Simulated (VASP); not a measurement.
# Mg2SO (R-3m) in VASP: notebook

The runs below take Mg2SO through single point, relaxation of the atoms, with PBE.

Program: VASP 6.6.1. These are calculated values, not measurements. Logs are shortened: lines on timing, memory, paths and dates and some standing lists are left out, and cuts for length are marked.

## 1. The cell of the first run

Symmetry: R-3m, No. 166, trigonal system. The conventional cell has a = 3.348 Å, b = 3.348 Å, c = 16.552 Å, α = 90.00°, β = 90.00°, γ = 120.00°. O (site symmetry -3m) is surrounded by 6 Mg at 2.27 Å. S (site symmetry -3m) has 6 Mg at 2.49 Å as nearest neighbours. Mg (site symmetry 3m) is surrounded by 3 O at 2.27 Å and 3 S at 2.49 Å.

The cell was built by a generator and needn't be a form met in nature.

## 2. Single point, PBE (strain hydro of -0.005, ions relaxed)

File INCAR:

```
SYSTEM = Mg2SO
PREC     = Accurate       ! precision mode
ENCUT    = 520            ! plane-wave cutoff, eV
EDIFF    = 1E-6           ! SCF threshold, eV
ISMEAR   = 0              ! smearing method
SIGMA    = 0.01           ! smearing width, eV
LREAL    = .False.        ! projectors in reciprocal space
LASPH    = .True.         ! aspherical terms in the spheres
NELM     = 80             ! most SCF steps
ALGO     = Normal         ! electronic algorithm
ISIF     = 2              ! what is computed and relaxed
LWAVE    = .False.        ! write WAVECAR
LCHARG   = .False.        ! write CHGCAR
GGA      = PE             ! functional
NBANDS   = 16             ! bands
```

File KPOINTS:

```
Automatic mesh
0
Gamma
  6 6 6
  0 0 0
```

File POSCAR:

```
Mg2SO
1.0
    1.6741760619      0.9665860000      5.5174813511
   -1.6741760619      0.9665860000      5.5174813511
    0.0000000000     -1.9331720000      5.5174813511
O S Mg
1 1 2
Direct
    0.0000000000      0.0000000000      0.0000000000
    0.5000000000      0.5000000000      0.5000000000
    0.2615740780      0.2615740780      0.2615740780
    0.7384259220      0.7384259220      0.7384259220
```

Potentials or basis: VASP PAW PBE potentials, release 64 (O, S, Mg).

Command:

```bash
$ cat potpaw_PBE.64/O/POTCAR potpaw_PBE.64/S/POTCAR potpaw_PBE.64/Mg/POTCAR > POTCAR
$ mpirun -np 1 vasp_std > vasp.out
```

OUTCAR:

```text
SYSTEM = Mg2SO
   PREC = Accurate
   ENCUT = 520
   EDIFF = 1E-6
   ISMEAR = 0
   LREAL = .False.
   LASPH = .True.
   NELM = 80
   ISIF = 2
   GGA = PE

 ion  position               nearest neighbor table
   1  0.000  0.000  0.000-   4 2.27   3 2.27   4 2.27   4 2.27   3 2.27   3 2.27
   2  0.500  0.500  0.500-   3 2.49   4 2.49   3 2.49   3 2.49   4 2.49   4 2.49
   3  0.262  0.262  0.262-   1 2.27   1 2.27   1 2.27   2 2.49   2 2.49   2 2.49   4 3.06   4 3.06
                             4 3.06
   4  0.738  0.738  0.738-   1 2.27   1 2.27   1 2.27   2 2.49   2 2.49   2 2.49   3 3.06   3 3.06
                             3 3.06

  LATTYP: Found a trigonal (rhomboedric) cell.
 ALAT       =     5.8463453919
 COS(alpha) =     0.8359926493

  Lattice vectors:

 A1 = (   1.6741760619,   0.9665860000,   5.5174813511)
 A2 = (  -1.6741760619,   0.9665860000,   5.5174813511)
 A3 = (   0.0000000000,  -1.9331720000,   5.5174813511)

Analysis of symmetry for initial positions (statically):
=====================================================================
 Subroutine PRICEL returns:
 Original cell was already a primitive cell.

 Routine SETGRP: Setting up the symmetry group for a
 trigonal (rhombohedral) supercell.

 Subroutine GETGRP returns: Found 12 space group operations
 (whereof 12 operations were pure point group operations)
 out of a pool of 12 trial point group operations.

The static configuration has the point symmetry D_3d.

Analysis of symmetry for dynamics (positions and initial velocities):
=====================================================================
 Subroutine PRICEL returns:
 Original cell was already a primitive cell.

 Routine SETGRP: Setting up the symmetry group for a
 trigonal (rhombohedral) supercell.

 Subroutine GETGRP returns: Found 12 space group operations
 (whereof 12 operations were pure point group operations)
 out of a pool of 12 trial point group operations.

The dynamic configuration has the point symmetry D_3d.

 Subroutine INISYM returns: Found 12 space group operations
 (whereof 12 operations are pure point group operations),
 and found     1 'primitive' translations

----------------------------------------------------------------------------------------

                                     Primitive cell

  volume of cell :      53.5715

  direct lattice vectors                    reciprocal lattice vectors
     1.674176062  0.966586000  5.517481351     0.298654372  0.172428182  0.060414039
    -1.674176062  0.966586000  5.517481351    -0.298654372  0.172428182  0.060414039
     0.000000000 -1.933172000  5.517481351     0.000000000 -0.344856364  0.060414039

  length of vectors
     5.846345392  5.846345392  5.846345392     0.350108223  0.350108223  0.350108223

  position of ions in fractional coordinates (direct lattice)
     0.000000000  0.000000000  0.000000000
     0.500000000  0.500000000  0.500000000
     0.261574078  0.261574078  0.261574078
     0.738425922  0.738425922  0.738425922

  ion indices of the primitive-cell ions
   primitive index   ion index
                 1           1
                 2           2
                 3           3
                 4           4

----------------------------------------------------------------------------------------

 KPOINTS: Automatic mesh

Automatic generation of k-mesh.
 Grid dimensions read from file:
 generate k-points for:    6    6    6

 Generating k-lattice:

  Cartesian coordinates                     Fractional coordinates (reciprocal lattice)
     0.049775729  0.028738030  0.010069006     0.166666667 -0.000000000  0.000000000
    -0.049775729  0.028738030  0.010069006    -0.000000000  0.166666667  0.000000000
     0.000000000 -0.057476061  0.010069006     0.000000000  0.000000000  0.166666667

  Length of vectors
     0.058351370  0.058351370  0.058351370

  Shift w.r.t. Gamma in fractional coordinates (k-lattice)
     0.000000000  0.000000000  0.000000000

 Subroutine IBZKPT returns following result:
 ===========================================

 Found     32 irreducible k-points:

 Following reciprocal coordinates:
            Coordinates               Weight
  0.000000  0.000000  0.000000      1.000000
  0.166667  0.000000  0.000000      6.000000
  0.333333  0.000000  0.000000      6.000000
  0.500000 -0.000000  0.000000      3.000000
  0.166667  0.166667  0.000000      6.000000
  0.333333  0.166667  0.000000     12.000000
[... 16 lines left out ...]
  0.500000  0.500000  0.166667      6.000000
 -0.333333  0.500000  0.166667     12.000000
 [... further k-points ...]
   k-points           NKPTS =     32   k-points in BZ     NKDIM =     32   number of bands    NBANDS=     16
   number of dos      NEDOS =    301   number of ions     NIONS =      4
   total plane-waves  NPLWV = 110592
   dimension x,y,z NGX =    48 NGY =   48 NGZ =   48
   dimension x,y,z NGXF=    96 NGYF=   96 NGZF=   96
   ions per type =               1   1   2
   NGX,Y,Z   is equivalent  to a cutoff of  13.65, 13.65, 13.65 a.u.
   NGXF,Y,Z  is equivalent  to a cutoff of  27.30, 27.30, 27.30 a.u.
 SYSTEM =  Mg2SO
   PREC   = accura    normal or accurate (medium, high low for compatibility)
   ISTART =      0    job   : 0-new  1-cont  2-samecut
   ICHARG =      2    charge: 1-file 2-atom 10-const
   ISPIN  =      1    spin polarized calculation?
   LNONCOLLINEAR =      F non collinear calculations
   LSORBIT =      F    spin-orbit coupling
   LASPH  =      T    aspherical Exc in radial PAW
   ENCUT  =  520.0 eV  38.22 Ry    6.18 a.u.  10.87 10.87 10.87*2*pi/ulx,y,z
   NELM   =     80;   NELMIN=  2; NELMDL= -5     # of ELM steps
   EDIFF  = 0.1E-05   stopping-criterion for ELM
   LREAL  =      F    real-space projection
   EDIFFG = 0.1E-04   stopping-criterion for IOM
   NSW    =      0    number of steps for IOM
   IBRION =     -1    ionic relax: 0-MD 1-quasi-New 2-CG
   NFREE  =      0    steps in history (QN), initial steepest desc. (CG)
   ISIF   =      2    stress and relaxation
   ISYM   =      2    0-nonsym 1-usesym 2-fastsym
   POTIM  = 0.5000    time-step for ionic-motion
   TEBEG  =    0.0;   TEEND  =   0.0 temperature during run
   PSTRESS=    0.0 pullay stress
   NELECT =      16.0000    total number of electrons
   NUPDOWN=      -1.0000    fix difference up-down
   EMIN   =  10.00;   EMAX   =-10.00  energy-range for DOS
   EFERMI =   0.00;   METHOD = LEGACY
   ISMEAR =     0;   SIGMA  =   0.01  broadening in eV -4-tet -1-fermi 0-gaus
   EFERMI_NEDOS =   21; number of points for ismear=-14 and -15
   IALGO  =     38    algorithm
   IMIX   =      4    mixing-type and parameters
     AMIX     =   0.40;   BMIX     =  1.00
     AMIX_MAG =   1.60;   BMIX_MAG =  1.00
  volume/ion in A,a.u.               =      13.39        90.38
  Fermi-wavevector in a.u.,A,eV,Ry     =   1.094301  2.067930 16.292913  1.197495
  Thomas-Fermi vector in A             =   2.230603
   LORBIT       =      0    0 simple, 1 ext, 2 COOP (PROOUT), +10 PAW based schemes
   GGA     = PE    functional components
   LHFCALC =     F    Hartree Fock is set to
   AEXX    =    0.0000 exact exchange contribution
   IVDW    =     0    specifies the selected vdW correction
   LEPSILON=     F    determine dielectric tensor
   LRPA    =     F    only Hartree local field effects (RPA)
 non-spin polarized calculation
 Gauss-broadening in eV      SIGMA  =   0.01
  energy-cutoff  :      520.00
  volume of cell :       53.57
 maximum number of plane-waves:      1458
 NGX is ok and might be reduce to    48
   NGX = 21   NGY = 21   NGZ = 21

 number of electron      16.0000000 magnetization

 Free energy of the ion-electron system (eV)
  ---------------------------------------------------
  ext. energy  EPLUGINS =         0.00000000
  ---------------------------------------------------
  free energy    TOTEN  =       -19.49505179 eV

  energy without entropy =      -19.49505179  energy(sigma->0) =      -19.49505179

 E-fermi :   5.0449     XC(G=0): -10.2311

 val. band max:        4.9676063788   @ k =   0.0000   0.0000   0.0000
 cond. band min:       5.9179191497   @ k =   0.0000   0.0000   0.0000
 fundamental gap:      0.9503127709
 Fermi energy:         5.0449338546

 k-point     1 :       0.0000    0.0000    0.0000
  band No.  band energies     occupation
      1     -13.2520      2.00000
      2      -8.2741      2.00000
      3      -1.1358      2.00000
      4       1.9896      2.00000
      5       1.9896      2.00000
      6       3.3266      2.00000
[... 8 lines left out ...]
     15      14.3620      0.00000
     16      15.1546      0.00000

 k-point     2 :       0.1667    0.0000    0.0000
  band No.  band energies     occupation
      1     -13.1478      2.00000
      2      -8.0101      2.00000
      3      -0.7681      2.00000
      4       1.1484      2.00000
      5       1.8632      2.00000
      6       3.1482      2.00000
[... 8 lines left out ...]
     15      14.7860      0.00000
     16      15.2396      0.00000

 k-point     3 :       0.3333    0.0000    0.0000
  band No.  band energies     occupation
      1     -12.9316      2.00000
      2      -7.3582      2.00000
      3      -0.0820      2.00000
      4       0.2831      2.00000
      5       0.8815      2.00000
      6       1.6276      2.00000
[... 8 lines left out ...]
     15      15.2770      0.00000
     16      16.7583      0.00000

 k-point     4 :       0.5000   -0.0000    0.0000
  band No.  band energies     occupation
      1     -12.8188      2.00000
      2      -6.9306      2.00000
      3      -0.4944      2.00000
      4      -0.2280      2.00000
      5       1.3097      2.00000
      6       1.5173      2.00000
[... 8 lines left out ...]
     15      15.0231      0.00000
     16      17.1220      0.00000
[... 324 lines left out ...]
 k-point    22 :      -0.1667    0.3333    0.1667
  band No.  band energies     occupation
      1     -12.8215      2.00000
      2      -6.9228      2.00000
      3      -0.5110      2.00000
      4       0.0322      2.00000
      5       0.9235      2.00000
      6       1.3629      2.00000
[... 8 lines left out ...]
     15      15.7483      0.00000
     16      16.4039      0.00000

 k-point    23 :       0.5000    0.5000    0.1667
  band No.  band energies     occupation
      1     -12.9254      2.00000
      2      -7.3741      2.00000
      3      -0.6818      2.00000
      4       0.2130      2.00000
      5       1.5900      2.00000
      6       2.0008      2.00000
[... 8 lines left out ...]
     15      16.4754      0.00000
     16      17.3138      0.00000

 k-point    24 :      -0.3333    0.5000    0.1667
  band No.  band energies     occupation
      1     -12.8190      2.00000
      2      -6.9216      2.00000
      3      -0.8157      2.00000
      4      -0.1331      2.00000
      5       1.0424      2.00000
      6       2.0804      2.00000
[... 8 lines left out ...]
     15      16.0418      0.00000
     16      16.9982      0.00000

 [... further k-points ...]
[... 5 lines left out ...]
  --------------------------------------------------------------------------------------
  -------------------------------------------------------------------------------------
  Total        0.3905361      0.3905361      0.3981597      0.0000000      0.0000000      0.0000000
  in kB       11.6798702     11.6798702     11.9078717      0.0000000      0.0000000      0.0000000
  external PRESSURE =      11.7558707 kB  Pullay stress =       0.0000000 kB

 VOLUME and BASIS-vectors are now :
 -----------------------------------------------------------------------------
  energy-cutoff  :      520.00
  volume of cell :       53.57
      direct lattice vectors                 reciprocal lattice vectors
     1.674176062  0.966586000  5.517481351     0.298654372  0.172428182  0.060414039
    -1.674176062  0.966586000  5.517481351    -0.298654372  0.172428182  0.060414039
     0.000000000 -1.933172000  5.517481351     0.000000000 -0.344856364  0.060414039

 POSITION                                       TOTAL-FORCE (eV/Angst)
 -----------------------------------------------------------------------------------
      0.00000      0.00000      0.00000        -0.000000     -0.000000     -0.000000
      0.00000      0.00000      8.27622         0.000000      0.000000      0.000000
      0.00000      0.00000      4.32969        -0.000000      0.000000     -0.003045
      0.00000      0.00000     12.22275        -0.000000     -0.000000      0.003045
 -----------------------------------------------------------------------------------
    total drift:                               -0.000000     -0.000000     -0.000000

  FREE ENERGIE OF THE ION-ELECTRON SYSTEM (eV)
  ---------------------------------------------------
  free  energy   TOTEN  =       -19.4950517933 eV

  energy  without entropy=      -19.4950517933  energy(sigma->0) =      -19.49505179
```

It took 56 s on 1 thread of Intel Xeon Platinum 8488C (Sapphire Rapids), shared host; peak memory 0.31 GiB.

Results:

- Free energy: -19.4951 eV
- Pressure: 1.2 GPa
- Largest force: 0.003 eV/Å
- Band gap on the k mesh: 0.95 eV, direct

Forces in eV/Å, atoms in the order of the input:
```
O    0.000  0.000  0.000
S    0.000  0.000  0.000
Mg   0.000  0.000 -0.003
Mg   0.000  0.000  0.003
```

## 3. Single point, PBE (strain xx of -0.005, ions relaxed)

File INCAR:

```
SYSTEM = Mg2SO
PREC = Accurate
ENCUT = 520
EDIFF = 1E-6
ISMEAR = 0
SIGMA = 0.01
LREAL = .False.
LASPH = .True.
NELM = 80
ALGO = Normal
ISIF = 2
LWAVE = .False.
LCHARG = .False.
GGA = PE
NBANDS = 16
```

File KPOINTS:

```
regular mesh
0
Gamma
  6 6 6
  0 0 0
```

File POSCAR:

```
Mg2SO
1.0
    1.6741760619      0.9714432161      5.5452073880
   -1.6741760619      0.9714432161      5.5452073880
    0.0000000000     -1.9428864321      5.5452073880
O S Mg
1 1 2
Direct
    0.0000000000      0.0000000000      0.0000000000
    0.5000000000      0.5000000000      0.5000000000
    0.2625382870      0.2625382870      0.2594206484
    0.7374617130      0.7374617130      0.7405793516
```

Potentials or basis: VASP PAW PBE potentials, release 64 (O, S, Mg).

Command:

```bash
$ cat potpaw_PBE.64/O/POTCAR potpaw_PBE.64/S/POTCAR potpaw_PBE.64/Mg/POTCAR > POTCAR
$ mpirun -np 1 vasp_std > vasp.out
```

Wall time 1.8 min (1 thread of Intel Xeon Platinum 8488C (Sapphire Rapids), shared host); peak memory 0.34 GiB.

Results (log left out):

| Item | Value |
| --- | --- |
| Free energy | -19.4973 eV |
| Pressure | 0.2 GPa |
| Band gap on the k mesh | 0.89 eV, direct |

Forces in eV/Å, atoms in the order of the input:
```
O    0.000  0.000  0.000
S    0.000  0.000  0.000
Mg   0.000  0.000 -0.003
Mg   0.000  0.000  0.003
```

Stress tensor (GPa, compression positive):
```
 0.51  0.00  0.00
 0.00  0.07 -0.16
 0.00 -0.16 -0.11
```

Levels at points of the mesh, in eV from the valence-band top:
```
           k point  band 5  band 6  band 7  band 8  band 9  band 10  band 11  band 12
(0.00, 0.00, 0.00)   -2.96   -1.67   -0.05    0.00    0.89     5.87     8.26     8.33
(0.50, 0.00, 0.00)   -3.64   -3.43   -3.23   -1.32    4.38     5.31     5.37     6.28
(0.50, 0.50, 0.00)   -3.47   -3.06   -1.99   -1.14    2.85     4.48     4.72     7.61
(0.00, 0.00, 0.50)   -3.65   -3.42   -3.25   -1.26    4.39     5.36     5.40     6.26
(0.50, 0.00, 0.50)   -3.49   -3.04   -1.99   -1.19    2.84     4.49     4.66     7.66
(0.50, 0.50, 0.50)   -2.95   -2.95   -0.10   -0.05    2.87     5.97     6.11     8.49
```

[end of part 1 of 2]
